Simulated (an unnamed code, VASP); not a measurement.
# Cross-check of TaSe2 (2H TaSe2 monolayer) between VASP and the unnamed code

Aim: how closely do two programs agree when they are given the same cell, functional and k mesh? Of the first pair: The structure shown is the start of the unnamed-code relaxation below; VASP solves that cell, so the two are compared at the walk's first step.

Calculated with the unnamed code; plane waves, with VASP 6.6.1 beside it; PBE.

**1. The structure**

The cell holds 3 atoms: 1 Ta and 2 Se. Cell: a = 3.695 Å, b = 3.695 Å, c = 16.760 Å, α = 90.0°, β = 90.0°, γ = 120.0°. As first built, before any earlier steps moved the atoms or strained the cell (in the runner's words): own sheet built from covalent radii; start for a relaxation. Vacuum lies along c.

**2. The unnamed code: relaxation, PBE**

The unnamed code runs on its default PAW (the set named soft_2) files.

The two programs are compared at the cell with which this relaxation starts, whose forces are those of its first step.

File input.yaml:

```yaml
crystal:
  lattice:
    - [3.6946, 0.0, 0.0]
    - [-1.8473, 3.199617, 0.0]
    - [0.0, 0.0, 16.76]
  atoms:
    - { symbol: Ta, position: [0.0, 0.0, 0.5] }
    - { symbol: Se, position: [0.33333333, 0.66666667, 0.61205341] }
    - { symbol: Se, position: [0.33333333, 0.66666667, 0.38794659] }
kpoints:
  mp_grid: { grid: [5, 5, 1] }
scf:
  occupations: { method: fermi_dirac, width: 0.05 }
  max_iter: 100
hamiltonian:
  xc: pbe
relax:
  adjacent_minimum: "off"
  f_tol: 0.05
  max_steps: 40
  cell: { fix: [c, alpha, beta] }
```

Run with:

```sh
$ dft run input.yaml --threads 4 --pin off --max-ram 10240MiB --backend cpu --events-out ev --progress --plain --runs-dir out
```

Numbers of over 12 decimals in the logs are rounded to 6 here.

The log of the run:

```text
Engine: dft, aarch64-unknown-linux-gnu
Pseudopotentials: kind: paw
Pseudopotential: Ta, paw, valence charge 13, recommended cutoff 420 eV (normal), Ta.paw
Pseudopotential: Se, paw, valence charge 16, recommended cutoff 420 eV (normal), Se.paw
Functional definition: PBE
  parameter kappa = 0.804
  parameter beta = 0.066725
  exchange = pbe_x(kappa = kappa, mu = beta*pi^2/3)
  correlation = pbe_c(beta = beta)
Crystal: 3 atoms, lattice volume = 198.125 Å³
Basis set: ecut = 420 eV, 3897 PW (Γ), exchange–correlation on 50×50×240 points (8 copies of the dense FFT grid, shifted against one another)
Bands: 27, of which v1, the nominal top of the filled ones, is band 23 counted from 1 (22 counted from 0)
Symmetry: 12 space group operations
Space group: P-6m2 (ITA 187), of the structure as read, at distance tolerance 5.8e-5 Å
k-points: 5 of 25 (time reversal used)
Non-local potential: Ta, projectors of the file, l = 0: 3, l = 1: 2, l = 2: 2, l = 3: 1
Non-local potential: Se, projectors of the file, l = 0: 2, l = 1: 2, l = 2: 3, l = 3: 1
PAW form: soft (Blöchl's): semilocal exchange-correlation on the pseudo side does not see the compensation charge
PAW one-centre angular grid: Ta, 590 points (default); XC on 64 Gauss nodes
PAW one-centre angular grid: Se, 590 points (default); XC on 64 Gauss nodes
Initial density: superposition of atomic densities (neutral atoms: chi_scale 0, normalization atom), corrected by the library's trained network
Initial wavefunctions: pseudopotential atomic-orbital guess
Functional: x = pbe(κ = 0.804, μ = 0.219515), c = pbe(β = 0.066725)
SCF iter   1: F=—  HF=-20871.733688 eV  |F-HF|=—  |Δ(HF+E_count)|=         —  Δρ=2.27e-3  dr2=1.53e-2  ethr=1.77e-3  ⟨swp⟩=7.0  Hψ=563  notcnv=0
preconditioner: auto → LDOS  [metal: Δε(μ)=0.090 eV  Ē_g=6.901 eV  σ=0.050 eV  W_gap=0.42  n_scr=40 (ndim 8)  ℏωp=10.9 eV  f_vac=0.588  D(μ)=4.02/eV (n_scr^D=10)  β→1.0]
SCF iter   2: F=—  HF=-20871.739934 eV  |F-HF|=—  |Δ(HF+E_count)|=   6.25e-3  Δρ=7.34e-4  dr2=8.08e-4  ethr=3.39e-5  ⟨swp⟩=2.0  Hψ=240  notcnv=0
SCF iter   3: F=—  HF=-20871.740179 eV  |F-HF|=—  |Δ(HF+E_count)|=   2.45e-4  Δρ=2.73e-4  dr2=4.71e-4  ethr=1.79e-6  ⟨swp⟩=2.0  Hψ=209  notcnv=0
SCF iter   4: F=—  HF=-20871.740152 eV  |F-HF|=—  |Δ(HF+E_count)|=   2.74e-5  Δρ=9.56e-5  dr2=2.79e-5  ethr=1.05e-6  ⟨swp⟩=2.0  Hψ=169  notcnv=0
SCF iter   5: F=—  HF=-20871.740177 eV  |F-HF|=—  |Δ(HF+E_count)|=   2.52e-5  Δρ=4.30e-5  dr2=4.05e-6  ethr=6.19e-8  ⟨swp⟩=2.0  Hψ=245  notcnv=0
SCF iter   6: F=—  HF=-20871.740177 eV  |F-HF|=—  |Δ(HF+E_count)|=   2.87e-7  Δρ=9.38e-6  dr2=3.52e-7  ethr=9.00e-9  ⟨swp⟩=2.0  Hψ=243  notcnv=0
SCF iter   7: F=-20871.740177 eV  HF=-20871.740177 eV  |F-HF|=2.09e-8  |Δ(HF+E_count)|=   1.08e-7  Δρ=2.57e-6  dr2=1.27e-8  ethr=2.22e-10  ⟨swp⟩=5.0  Hψ=459  notcnv=0
SCF 1 converged in 7 iterations: F = -20871.740177 eV  dr2 = 1.27e-8
  greatest PAW one-centre occupation: 1.000 electrons in one spin orbital (limit 2), on the Se atom at site 1 (counted from 0), in its partial waves of l = 2
relax step   1: F+E_penalty+E_count = -20871.74017725 eV  Δ(F+E_penalty+E_count) = +0.000e0 eV  max|allowed force component| = 2.801e0 eV/Å  Δτ_max = 0.0000 Å  P = -6.600 GPa  Ω = 198.125 Å³  fix = [c, alpha, beta]  reactions: c -8.509 GPa  (7 SCF iters, dr2 threshold 1.00e-7 eV, accepted)
[...]
relax step   3: F+E_penalty+E_count = -20872.86229347 eV  Δ(F+E_penalty+E_count) = -2.074e-1 eV  max|allowed force component| = 5.577e-1 eV/Å  Δτ_max = 0.0430 Å  P = +1.191 GPa  Ω = 173.996 Å³  energy of the carried Pulay correction = +1.050e-3 eV  fix = [c, alpha, beta]  reactions: c +1.684 GPa  (6 SCF iters, dr2 threshold 3.00e-7 eV, accepted)
[...]
relax step   4: F+E_penalty+E_count = -20872.88187848 eV  Δ(F+E_penalty+E_count) = -1.959e-2 eV  max|allowed force component| = 1.491e-1 eV/Å  Δτ_max = 0.0404 Å  P = -0.219 GPa  Ω = 175.435 Å³  energy of the carried Pulay correction = +9.838e-4 eV  fix = [c, alpha, beta]  reactions: c -0.457 GPa  (6 SCF iters, dr2 threshold 3.00e-7 eV, accepted)
[...]
relax step   5: F+E_penalty+E_count = -20872.88335126 eV  Δ(F+E_penalty+E_count) = -1.473e-3 eV  max|allowed force component| = 2.591e-3 eV/Å  Δτ_max = 0.0109 Å  P = -0.032 GPa  Ω = 175.816 Å³  energy of the carried Pulay correction = +9.663e-4 eV  fix = [c, alpha, beta]  reactions: c -0.007 GPa  (4 SCF iters, dr2 threshold 3.00e-7 eV, accepted)
[...]
relax step   6: F+E_penalty+E_count = -20872.88253959 eV  Δ(F+E_penalty+E_count) = +8.117e-4 eV  max|allowed force component| = 2.178e-3 eV/Å  Δτ_max = 0.0000 Å  P = -0.034 GPa  Ω = 175.816 Å³  fix = [c, alpha, beta]  reactions: c -0.007 GPa  stress off target by 4.76e-2 GPa on what of the cell is left free  SCF on the basis re-selected at this cell (its energy is not comparable with the rows above)  (6 SCF iters)
basis re-selected at this cell: Δ(F+E_penalty+E_count) = +8.117e-4 eV, ΔP = -0.002 GPa vs the last step (what re-selecting the basis moved, of the pressure what is left beyond the Pulay correction that the steps carried, after the strain that the cell walked since its last selection, with what the two solves' SCF thresholds leave and, on support functions, any second-order correction that the steps lacked; it is no measure of the basis error at this ecutwfc). The dense FFT grid was sized anew with the basis: this SCF ran on 24×24×120 points, the steps before it on 25×25×120, so part of this shift can come from that change (see relax.cell in the input reference). [rest of the remark cut]
SCF converged after 6 iterations
Free energy (F): -20872.882540 eV
Harris-Foulkes:  -20872.882540 eV  (|F-HF|=1.46e-11)
Internal energy: -20872.869276 eV  (E = F + TS)
E sigma→0 (E₀):  -20872.875908 eV
Entropy (-TS):   -0.013264 eV (-4.421 meV/atom)
Fermi energy:    0.923678 eV
--- Per-component energies (eV) ---
  E_band       = -1335.093235
  E_kinetic    = 602.548880
  E_local      = -28665.481369  (includes V_loc(G=0)·N_el)
  E_nonlocal   = -1177.543510
  E_hartree    = 13990.354802
  E_xc         = -427.034123
  E_vxc        = -400.575666  (∫ρ·V_xc dr)
  E_paw        = -12218.923326  (= ΣΔE_a)
  E_vpaw       = 325.249893  (= ΣTr[D̂ρ^β])
  E_aug_tail   = -0.001015  (compensation charges beyond the density's cutoff)
  E_ewald      = 7023.210385
  E_smearing   = -0.013264  (= −TS)
  E_closure    = 0.000000  (closes the sum)
  Σ components = -20872.882540   (vs F -20872.882540, Δ=0.00e0)
--- Forces (eV/Å), atoms counted from 1 ---
  atom   1  Ta     0.00000000    -0.00000000     0.00000000
  atom   2  Se     0.00000000    -0.00000000    -0.00217762
  atom   3  Se     0.00000000    -0.00000000     0.00217762
  max |Σ_I F_I| component: 1.30e-16 eV/Å
--- Stress (GPa, compression-positive) ---
       -0.047628       0.000000      -0.000000
        0.000000      -0.047628      -0.000000
       -0.000000      -0.000000      -0.006699
  P = ⅓ Tr σ = -0.0340 GPa (-0.340 kbar)
--- Relaxed structure (5 steps of the walk, 5 accepted, 1 SCFs on fresh bases) ---
  F+E_penalty+E_count = -20872.88253959 eV   max|allowed force component| = 2.178e-3 eV/Å   (the final SCF, on the basis selected at the relaxed cell)
  cell:  # Å, volume = 175.8164 Å³
    - [3.480386, 0.0, 0]
    - [-1.740193, 3.014103, 0]
    - [0, 0, 16.76]
  atoms:
    - { symbol: Ta, position: [3.7007434429898756e-17, 3.2895496857430804e-17, 0.500000] }
    - { symbol: Se, position: [0.333333, 0.666667, 0.599564] }
    - { symbol: Se, position: [0.333333, 0.666667, 0.400436] }
```

Elapsed: 3.4 s, on 4 threads of Arm Neoverse V2, shared host; peak memory 0.52 GiB.

Reading the cycles: dr2 is the Hartree energy of the density residual (eV), the measure of convergence; HF is the Harris–Foulkes estimate of the energy, which meets the free energy F at convergence.

**3. VASP: single point, PBE, start cell, pair 1**

The same cell, functional, mesh and smearing now go to VASP, with its own data sets.

Lines of VASP's logs that name or quote its potential files are left out.

File INCAR:

```
SYSTEM = TaSe2
PREC = Accurate
ENCUT = 400
EDIFF = 1E-06
NELM = 120
ISMEAR = -1
SIGMA = 0.05
LREAL = .FALSE.
ALGO = Normal
GGA = PE
NBANDS = 17
LASPH = .TRUE.
LORBIT = 11
LWAVE = .FALSE.
LCHARG = .FALSE.
ISIF = 2
GGA_COMPAT = .FALSE.
```

File POSCAR:

```
TaSe2
1.0
    3.6946000000      0.0000000000      0.0000000000
   -1.8473000000      3.1996170000      0.0000000000
    0.0000000000      0.0000000000     16.7600000000
Ta Se
1 2
Direct
    0.0000000000      0.0000000000      0.5000000000
    0.3333333333      0.6666666667      0.6120534010
    0.3333333333      0.6666666667      0.3879465990
```

File KPOINTS:

```
Automatic mesh
0
Gamma
5 5 1
0 0 0
```

The projector-augmented-wave data sets are Ta_pv and Se (PBE family, release 64).

Run with:

```sh
$ mpirun -np 1 vasp_std
```

The log of the run:

```text
[banner, memory and clock lines left out]
running    1 mpi-ranks, on    1 nodes
 distrk:  each k-point on    1 cores,    1 groups
 distr:  one band on    1 cores,    1 groups

 POSCAR found type information on POSCAR TaSe
 POSCAR found :  2 types and       3 ions
 LDA part: xc-table for (Slater+PW92), standard interpolation
 POSCAR, INCAR and KPOINTS ok, starting setup
 FFT: planning ... GRIDC
 FFT: planning ... GRID_SOFT
 FFT: planning ... GRID
 WAVECAR not read
 entering main loop
       N       E                     dE             d eps       ncg     rms          rms(c)
DAV:   1     0.998489288119E+02    0.99849E+02   -0.92597E+03   210   0.834E+02
DAV:   2    -0.120677061441E+02   -0.11192E+03   -0.11038E+03   215   0.186E+02
DAV:   3    -0.220141994815E+02   -0.99465E+01   -0.98995E+01   236   0.517E+01
DAV:   4    -0.221665601758E+02   -0.15236E+00   -0.15179E+00   243   0.723E+00
DAV:   5    -0.221696405507E+02   -0.30804E-02   -0.30706E-02   218   0.964E-01    0.980E+00
DAV:   6    -0.205255471410E+02    0.16441E+01   -0.14674E+01   222   0.171E+01    0.451E+00
DAV:   7    -0.202257341636E+02    0.29981E+00   -0.32582E+00   195   0.726E+00    0.259E+00
DAV:   8    -0.201517919386E+02    0.73942E-01   -0.54547E-01   188   0.394E+00    0.469E-01
DAV:   9    -0.201477239697E+02    0.40680E-02   -0.35082E-02   218   0.105E+00    0.229E-01
DAV:  10    -0.201465807647E+02    0.11432E-02   -0.25768E-03   217   0.310E-01    0.648E-02
DAV:  11    -0.201463173273E+02    0.26344E-03   -0.48963E-04   217   0.100E-01    0.451E-02
DAV:  12    -0.201461862417E+02    0.13109E-03   -0.40169E-04   217   0.828E-02    0.362E-02
DAV:  13    -0.201461810204E+02    0.52213E-05   -0.22039E-04   210   0.762E-02    0.112E-02
DAV:  14    -0.201462489873E+02   -0.67967E-04   -0.11946E-04   171   0.422E-02    0.131E-02
DAV:  15    -0.201462699625E+02   -0.20975E-04   -0.37678E-05   217   0.253E-02    0.470E-03
DAV:  16    -0.201463325867E+02   -0.62624E-04   -0.53826E-06   217   0.884E-03    0.617E-03
DAV:  17    -0.201463713402E+02   -0.38754E-04   -0.18266E-06   159   0.604E-03    0.112E-03
DAV:  18    -0.201463975384E+02   -0.26198E-04   -0.10517E-06   174   0.374E-03    0.112E-03
DAV:  19    -0.201464012490E+02   -0.37106E-05   -0.39304E-07   159   0.243E-03    0.512E-04
DAV:  20    -0.201464031262E+02   -0.18771E-05   -0.11014E-07   122   0.123E-03    0.180E-04
DAV:  21    -0.201464033716E+02   -0.24543E-06   -0.16243E-08    91   0.433E-04
   1 F= -.20146403E+02 E0= -.20131786E+02  d E =-.292356E-01
```

(Part 1 of 2 ends here.)

[Lines on the potential files, build, host, timing and source positions are cut from VASP's logs without a mark.]

[Logs are printed without paths, hosts, clocks, repeated set-up lines and the standing remarks that a program may print on its own settings, such as how far it seeks lower states.]

[Hosts, paths, dates, database ids (printed as entryN), source tags and the programs' standing remarks are cut or masked in the printed files.]

[VASP runs that did not converge can be left out without a line of their own.]
